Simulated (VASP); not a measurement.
These are LDA (Ceperley-Alder, Perdew-Zunger), VASP's LDA PAW potentials (set 64) (plane waves; VASP) values and carry that method's errors.

A VASP calculation is set up with these files.

### POSCAR
```
CoSi2
1.0
  0.0000000000   2.6736870000   2.6736870000
  2.6736870000   0.0000000000   2.6736870000
  2.6736870000   2.6736870000   0.0000000000
Co Si
1 2
Cart
  0.0000000000   0.0000000000   0.0000000000
  4.0105305000   4.0105305000   4.0105305000
  1.3368435000   1.3368435000   1.3368435000
```

File KPOINTS:
```
Automatic
0
Gamma
 9 9 9
```

INCAR:
```
SIGMA = 0.1   ! width (eV)
LORBIT = 11
LWAVE = .FALSE.
ISIF = 2   ! forces and stress, cell fixed
ENCUT = 300   ! plane-wave cut-off (eV)
NELM = 100   ! most electronic steps
PREC = Accurate
LREAL = .FALSE.
ISMEAR = -1   ! Fermi-Dirac
ALGO = Normal
LASPH = .TRUE.   ! aspherical one-centre terms
EDIFF = 1E-6
GGA_COMPAT = .FALSE.
SYSTEM = CoSi2
LCHARG = .FALSE.
LMAXMIX = 4   ! l cut-off of mixed one-centre charges
LNONCOLLINEAR = .TRUE.
```

POTCAR, in this order: Co Si (LDA.64 set). Program: vasp_ncl. The INCAR's MAGMOM line, left out here, starts Co with a moment of 3 μB along x and both Si with none.

What will the output report for the number of irreducible k-points (NKPTS), largest plane-wave count, number of space-group operations, FFT grid (NGX, NGY, NGZ)?

```json
{
 "number of irreducible k-points (NKPTS)": "105",
 "largest_plane_wave_count": "930",
 "number_of_space_group_operations": "8",
 "FFT grid (NGX, NGY, NGZ)": "24 × 24 × 24"
}
```

The structure comes from a computed database's CoSi2 entry; how it stands against other phases isn't given here. The cell was not relaxed at this level. The run is one of a series of settings (GGA_COMPAT = .FALSE., LNONCOLLINEAR = .TRUE., another spin-polarised start, program vasp_ncl against the base run), some of them coarse on purpose.
